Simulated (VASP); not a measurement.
# SbAs (rocksalt type) (Fm-3m) in VASP: further runs

SbAs (rocksalt type) is run at these levels: PBE; tasks: single point.

Program: VASP 6.6.1. These are calculated values, not measurements. Logs are shortened: lines on timing, memory, paths and dates and some standing lists are left out, and cuts for length are marked.

## 1. The cell of the first run

The structure is cubic, space group Fm-3m (No. 225). The conventional cell has a = 5.962 Å, b = 5.962 Å, c = 5.962 Å, α = 90.00°, β = 90.00°, γ = 90.00°. Sb (site symmetry m-3m) has 6 As at 2.98 Å within 3.9 Å. Within 3.9 Å of As (site symmetry m-3m) lie 6 Sb at 2.98 Å.

## 2. Single point, PBE (26.49 Å³/atom)

Input file INCAR:

```
PREC     = Accurate       # precision mode
ENCUT    = 500            # plane-wave cutoff, eV
EDIFF    = 1E-6           # SCF threshold, eV
ISMEAR   = -1             # smearing method
SIGMA    = 0.05           # smearing width, eV
LREAL    = F              # projectors in reciprocal space
LASPH    = T              # aspherical terms in the spheres
NELM     = 120            # most SCF steps
ALGO     = Normal         # electronic algorithm
ISIF     = 2              # what is computed and relaxed
LWAVE    = F              # write WAVECAR
LCHARG   = F              # write CHGCAR
GGA      = PE             # functional
NBANDS   = 12             # bands
GGA_COMPAT= F
```

Input file KPOINTS:

```
Automatic mesh
0
Gamma
  11 11 11
```

Input file POSCAR:

```
SbAs
1.0
    0.0000000000      2.9811558592      2.9811558592
    2.9811558592      0.0000000000      2.9811558592
    2.9811558592      2.9811558592      0.0000000000
Sb As
1 1
Direct
    0.0000000000      0.0000000000      0.0000000000
    0.5000000000      0.5000000000      0.5000000000
```

Potentials or basis: VASP PAW PBE potentials, release 64 (Sb, As).

Started as:

```
> cat potpaw_PBE.64/Sb/POTCAR potpaw_PBE.64/As/POTCAR > POTCAR
> mpirun -np 1 vasp_std > vasp.out
```

OUTCAR:

```text
PREC = Accurate
   ENCUT = 500
   EDIFF = 1E-6
   ISMEAR = -1
   LREAL = F
   LASPH = T
   NELM = 120
   ISIF = 2
   GGA = PE

 ion  position               nearest neighbor table
   1  0.000  0.000  0.000-   2 2.98   2 2.98   2 2.98   2 2.98   2 2.98   2 2.98
   2  0.500  0.500  0.500-   1 2.98   1 2.98   1 2.98   1 2.98   1 2.98   1 2.98

  LATTYP: Found a face centered cubic cell.
 ALAT       =     5.9623117184

  Lattice vectors:

 A1 = (   0.0000000000,   2.9811558592,   2.9811558592)
 A2 = (   2.9811558592,   0.0000000000,   2.9811558592)
 A3 = (   2.9811558592,   2.9811558592,   0.0000000000)

Analysis of symmetry for initial positions (statically):
=====================================================================
 Subroutine PRICEL returns:
 Original cell was already a primitive cell.

 Routine SETGRP: Setting up the symmetry group for a
 face centered cubic supercell.

 Subroutine GETGRP returns: Found 48 space group operations
 (whereof 48 operations were pure point group operations)
 out of a pool of 48 trial point group operations.

The static configuration has the point symmetry O_h .

Analysis of symmetry for dynamics (positions and initial velocities):
=====================================================================
 Subroutine PRICEL returns:
 Original cell was already a primitive cell.

 Routine SETGRP: Setting up the symmetry group for a
 face centered cubic supercell.

 Subroutine GETGRP returns: Found 48 space group operations
 (whereof 48 operations were pure point group operations)
 out of a pool of 48 trial point group operations.

The dynamic configuration has the point symmetry O_h .

 Subroutine INISYM returns: Found 48 space group operations
 (whereof 48 operations are pure point group operations),
 and found     1 'primitive' translations

----------------------------------------------------------------------------------------

                                     Primitive cell

  volume of cell :      52.9888

  direct lattice vectors                    reciprocal lattice vectors
     0.000000000  2.981155859  2.981155859    -0.167720181  0.167720181  0.167720181
     2.981155859  0.000000000  2.981155859     0.167720181 -0.167720181  0.167720181
     2.981155859  2.981155859  0.000000000     0.167720181  0.167720181 -0.167720181

  length of vectors
     4.215991048  4.215991048  4.215991048     0.290499875  0.290499875  0.290499875

  position of ions in fractional coordinates (direct lattice)
     0.000000000  0.000000000  0.000000000
     0.500000000  0.500000000  0.500000000

  ion indices of the primitive-cell ions
   primitive index   ion index
                 1           1
                 2           2

----------------------------------------------------------------------------------------

 KPOINTS: Automatic mesh

Automatic generation of k-mesh.
 Grid dimensions read from file:
 generate k-points for:   11   11   11

 Generating k-lattice:

  Cartesian coordinates                     Fractional coordinates (reciprocal lattice)
    -0.015247289  0.015247289  0.015247289     0.090909091  0.000000000  0.000000000
     0.015247289 -0.015247289  0.015247289     0.000000000  0.090909091  0.000000000
     0.015247289  0.015247289 -0.015247289     0.000000000  0.000000000  0.090909091

  Length of vectors
     0.026409080  0.026409080  0.026409080

  Shift w.r.t. Gamma in fractional coordinates (k-lattice)
     0.000000000  0.000000000  0.000000000

 Subroutine IBZKPT returns following result:
 ===========================================

 Found     56 irreducible k-points:

 Following reciprocal coordinates:
            Coordinates               Weight
  0.000000  0.000000  0.000000      1.000000
  0.090909  0.000000  0.000000      8.000000
  0.181818  0.000000  0.000000      8.000000
  0.272727  0.000000  0.000000      8.000000
  0.363636  0.000000  0.000000      8.000000
  0.454545  0.000000  0.000000      8.000000
[... 16 lines left out ...]
 -0.272727  0.181818  0.000000     24.000000
 -0.181818  0.181818  0.000000     12.000000
 [... further k-points ...]
   k-points           NKPTS =     56   k-points in BZ     NKDIM =     56   number of bands    NBANDS=     12
   number of dos      NEDOS =    301   number of ions     NIONS =      2
   total plane-waves  NPLWV =  32768
   dimension x,y,z NGX =    32 NGY =   32 NGZ =   32
   dimension x,y,z NGXF=    64 NGYF=   64 NGZF=   64
   ions per type =               1   1
   NGX,Y,Z   is equivalent  to a cutoff of  12.62, 12.62, 12.62 a.u.
   NGXF,Y,Z  is equivalent  to a cutoff of  25.24, 25.24, 25.24 a.u.
 SYSTEM =  unknown system
   PREC   = accura    normal or accurate (medium, high low for compatibility)
   ISTART =      0    job   : 0-new  1-cont  2-samecut
   ICHARG =      2    charge: 1-file 2-atom 10-const
   ISPIN  =      1    spin polarized calculation?
   LNONCOLLINEAR =      F non collinear calculations
   LSORBIT =      F    spin-orbit coupling
   LASPH  =      T    aspherical Exc in radial PAW
   ENCUT  =  500.0 eV  36.75 Ry    6.06 a.u.   7.69  7.69  7.69*2*pi/ulx,y,z
   NELM   =    120;   NELMIN=  2; NELMDL= -5     # of ELM steps
   EDIFF  = 0.1E-05   stopping-criterion for ELM
   LREAL  =      F    real-space projection
   EDIFFG = 0.1E-04   stopping-criterion for IOM
   NSW    =      0    number of steps for IOM
   IBRION =     -1    ionic relax: 0-MD 1-quasi-New 2-CG
   NFREE  =      0    steps in history (QN), initial steepest desc. (CG)
   ISIF   =      2    stress and relaxation
   ISYM   =      2    0-nonsym 1-usesym 2-fastsym
   POTIM  = 0.5000    time-step for ionic-motion
   TEBEG  =    0.0;   TEEND  =   0.0 temperature during run
   PSTRESS=    0.0 pullay stress
   NELECT =      10.0000    total number of electrons
   NUPDOWN=      -1.0000    fix difference up-down
   EMIN   =  10.00;   EMAX   =-10.00  energy-range for DOS
   EFERMI =   0.00;   METHOD = LEGACY
   ISMEAR =    -1;   SIGMA  =   0.05  broadening in eV -4-tet -1-fermi 0-gaus
   EFERMI_NEDOS =   21; number of points for ismear=-14 and -15
   IALGO  =     38    algorithm
   IMIX   =      4    mixing-type and parameters
     AMIX     =   0.40;   BMIX     =  1.00
     AMIX_MAG =   1.60;   BMIX_MAG =  1.00
  volume/ion in A,a.u.               =      26.49       178.79
  Fermi-wavevector in a.u.,A,eV,Ry     =   0.939031  1.774512 11.997347  0.881780
  Thomas-Fermi vector in A             =   2.066303
   LORBIT       =      0    0 simple, 1 ext, 2 COOP (PROOUT), +10 PAW based schemes
   GGA     = PE    functional components
   LHFCALC =     F    Hartree Fock is set to
   AEXX    =    0.0000 exact exchange contribution
   IVDW    =     0    specifies the selected vdW correction
   LEPSILON=     F    determine dielectric tensor
   LRPA    =     F    only Hartree local field effects (RPA)
 non-spin polarized calculation
  energy-cutoff  :      500.00
  volume of cell :       52.99
 maximum number of plane-waves:      1363
   NGX = 15   NGY = 15   NGZ = 15

 number of electron      10.0000002 magnetization

 Free energy of the ion-electron system (eV)
  ---------------------------------------------------
  ext. energy  EPLUGINS =         0.00000000
  ---------------------------------------------------
  free energy    TOTEN  =        -8.68120729 eV

  energy without entropy =       -8.67517570  energy(sigma->0) =       -8.67819150

 E-fermi :   5.8922     XC(G=0):  -9.6803

 val. band max:        5.8722419410   @ k =  -0.2727   0.0909   0.0000
 cond. band min:       5.9115372056   @ k =  -0.3636   0.0909   0.0000
 fundamental gap:      0.0392952646
 Fermi energy:         5.8921714729

 k-point     1 :       0.0000    0.0000    0.0000
  band No.  band energies     occupation
      1      -7.1512      2.00000
      2       0.5738      2.00000
      3       4.2702      2.00000
      4       4.2702      2.00000
      5       4.2702      2.00000
      6       9.3777      0.00000
      7       9.3777      0.00000
      8       9.3777      0.00000
      9      11.3324      0.00000
     10      11.3324      0.00000
     11      11.3324      0.00000
     12      13.4778      0.00000

 k-point     2 :       0.0909    0.0000    0.0000
  band No.  band energies     occupation
      1      -7.0604      2.00000
      2       0.2118      2.00000
      3       4.2874      2.00000
      4       4.2874      2.00000
      5       4.4644      2.00000
      6       8.9605      0.00000
      7       8.9605      0.00000
      8       9.0340      0.00000
      9      11.2665      0.00000
     10      11.5196      0.00000
     11      11.5196      0.00000
     12      14.0462      0.00000

 k-point     3 :       0.1818    0.0000    0.0000
  band No.  band energies     occupation
      1      -6.7899      2.00000
      2      -0.6498      2.00000
      3       4.3498      2.00000
      4       4.3498      2.00000
      5       4.8401      2.00000
      6       8.1049      0.00000
      7       8.1049      0.00000
      8       8.3083      0.00000
      9      11.3764      0.00000
     10      12.0583      0.00000
     11      12.0583      0.00000
     12      15.3604      0.00000
[... 286 lines left out ...]
 k-point    23 :      -0.2727    0.1818    0.0000
  band No.  band energies     occupation
      1      -5.6833      2.00000
      2      -2.5085      2.00000
      3       2.3603      2.00000
      4       4.9183      2.00000
      5       5.3737      1.99994
      6       6.2456      0.00170
      7       6.7961      0.00000
      8      10.1164      0.00000
      9      12.0974      0.00000
     10      12.9982      0.00000
     11      15.3667      0.00000
     12      16.1953      0.00000

 k-point    24 :      -0.1818    0.1818    0.0000
  band No.  band energies     occupation
      1      -6.2080      2.00000
      2      -1.7348      2.00000
      3       2.7805      2.00000
      4       5.2765      1.99999
      5       6.1361      0.01509
      6       6.1624      0.00896
      7       6.2494      0.00158
      8      10.0406      0.00000
      9      11.5285      0.00000
     10      12.3199      0.00000
     11      14.6443      0.00000
     12      14.8362      0.00000

 [... further k-points ...]

------------------------ aborting loop because EDIFF is reached ----------------------------------------

  FORCE on cell =-STRESS in cart. coord.  units (eV):
  Direction    XX          YY          ZZ          XY          YZ          ZX
  --------------------------------------------------------------------------------------
  -------------------------------------------------------------------------------------
  Total       -1.1292605     -1.1292605     -1.1292605      0.0000000      0.0000000     -0.0000000
  in kB      -34.1444938    -34.1444938    -34.1444938      0.0000000      0.0000000     -0.0000000
  external PRESSURE =     -34.1444938 kB  Pullay stress =       0.0000000 kB

 VOLUME and BASIS-vectors are now :
 -----------------------------------------------------------------------------
  energy-cutoff  :      500.00
  volume of cell :       52.99
      direct lattice vectors                 reciprocal lattice vectors
     0.000000000  2.981155859  2.981155859    -0.167720181  0.167720181  0.167720181
     2.981155859  0.000000000  2.981155859     0.167720181 -0.167720181  0.167720181
     2.981155859  2.981155859  0.000000000     0.167720181  0.167720181 -0.167720181

 POSITION                                       TOTAL-FORCE (eV/Angst)
 -----------------------------------------------------------------------------------
      0.00000      0.00000      0.00000        -0.000000      0.000000      0.000000
      2.98116      2.98116      2.98116         0.000000     -0.000000     -0.000000
 -----------------------------------------------------------------------------------
    total drift:                                0.000000     -0.000000     -0.000000

  FREE ENERGIE OF THE ION-ELECTRON SYSTEM (eV)
  ---------------------------------------------------
  free  energy   TOTEN  =        -8.6812072939 eV

  energy  without entropy=       -8.6751756962  energy(sigma->0) =       -8.67819150
```

Run time: 32 s. Hardware: 1 thread of Intel Xeon 8481C, shared host; peak memory 0.19 GiB.

What came out:

| Quantity | Value |
| --- | --- |
| Free energy | -8.6812 eV |
| Pressure | -3.4 GPa |
| Band gap on the k mesh | zero (bands 5 and 6 overlap by 0.29 eV) |

Caveat: the cell stands under tension; semilocal functionals underestimate gaps, and a narrow one can read as zero; spin-orbit coupling is left out, which moves the levels of the heavy elements.

## 3. Single point, PBE (23.51 Å³/atom)

This run uses another cell than the first one, of 23.51 Å³/atom.

Input file INCAR:

```
PREC = Accurate ; ENCUT = 500
EDIFF = 1E-6 ; ISMEAR = -1
SIGMA = 0.05 ; LREAL = F
LASPH = T ; NELM = 120
ALGO = Normal ; ISIF = 2
LWAVE = F ; LCHARG = F
GGA = PE ; NBANDS = 12
GGA_COMPAT = F
```

Input file KPOINTS:

```
regular mesh
0
Gamma
  11 11 11
```

Input file POSCAR:

```
SbAs
1.0
    0.0000000000      2.8646330205      2.8646330205
    2.8646330205      0.0000000000      2.8646330205
    2.8646330205      2.8646330205      0.0000000000
Sb As
1 1
Direct
    0.0000000000      0.0000000000      0.0000000000
    0.5000000000      0.5000000000      0.5000000000
```

Potentials or basis: VASP PAW PBE potentials, release 64 (Sb, As).

Started as:

```
> cat potpaw_PBE.64/Sb/POTCAR potpaw_PBE.64/As/POTCAR > POTCAR
> mpirun -np 1 vasp_std > vasp.out
```

Wall time 51 s (1 thread of Intel Xeon 8481C, shared host); peak memory 0.19 GiB.

The run converged. Its results:

* Free energy: -8.6729 eV
* Pressure: 4.8 GPa
* Band gap on the k mesh: zero (bands 5 and 6 overlap by 0.38 eV)

Levels at points of the mesh, in eV from the Fermi level:
```
           k point  band 1  band 2  band 3  band 4  band 5  band 6  band 7  band 8  band 9  band 10
(0.00, 0.00, 0.00)  -14.03   -4.60   -1.89   -1.89   -1.89    3.88    3.88    3.88    5.25     5.25
```

Caveat: the cell stands under pressure; semilocal functionals underestimate gaps, and a narrow one can read as zero; spin-orbit coupling is left out, which moves the levels of the heavy elements.

## 4. Single point, PBE (25.74 Å³/atom)

This run uses another cell than the first one, of 25.74 Å³/atom.

Input file INCAR:

```
SYSTEM = SbAs
PREC = Accurate
ENCUT = 500
EDIFF = 1E-6
ISMEAR = -1
SIGMA = 0.05
LREAL = .False.
LASPH = .True.
NELM = 120
ALGO = Normal
ISIF = 2
LWAVE = .False.
LCHARG = .False.
GGA = PE
NBANDS = 12
GGA_COMPAT = .False.
```

Input file KPOINTS:

```
Automatic mesh
0
Gamma
  11 11 11
  0 0 0
```

Input file POSCAR:

```
SbAs
1.0
    0.0000000000      2.9527621734      2.9527621734
    2.9527621734      0.0000000000      2.9527621734
    2.9527621734      2.9527621734      0.0000000000
Sb As
1 1
Direct
    0.0000000000      0.0000000000      0.0000000000
    0.5000000000      0.5000000000      0.5000000000
```

Started as:

```
> cat potpaw_PBE.64/Sb/POTCAR potpaw_PBE.64/As/POTCAR > POTCAR
> mpirun -np 1 vasp_std > vasp.out
```

Wall time 18 s (1 thread of Intel Xeon 8481C, shared host); peak memory 0.19 GiB.

Results (log left out):

* Free energy: -8.7060 eV
* Pressure: -1.9 GPa
* Band gap on the k mesh: zero (bands 5 and 6 overlap by 0.33 eV)

Levels at points of the mesh, in eV from the Fermi level:
```csv
k point,band 1,band 2,band 3,band 4,band 5,band 6,band 7,band 8,band 9,band 10
"(0.00, 0.00, 0.00)",-13.27,-5.16,-1.68,-1.68,-1.68,3.58,3.58,3.58,5.40,5.40
```

Caveat: semilocal functionals underestimate gaps, and a narrow one can read as zero; spin-orbit coupling is left out, which moves the levels of the heavy elements.

## 5. Summary

```tsv
cell	gap on the mesh (eV)	pressure (GPa)
a = 4.216 Å, angles 60.0°, 2 atoms	none	-3.4
a = 4.051 Å, angles 60.0°, 2 atoms	none	4.8
a = 4.176 Å, angles 60.0°, 2 atoms	none	-1.9
```

Alike in all rows: task single point; level PBE; potentials or basis VASP PAW PBE potentials, release 64 (Sb, As); no spin polarisation; k mesh 11 × 11 × 11; cutoff (eV) 500; smearing fermi-dirac 0.05 eV.

Caveats: semilocal functionals underestimate gaps, and a narrow one can read as zero; spin-orbit coupling is left out, which moves the levels of the heavy elements; the cell stands under tension (at least some runs); the cell stands under pressure (at least some runs).

Absolute energies hang on the potentials; compare differences alone.

The gap in the log of VASP goes by the Fermi energy; the results here count the filled bands.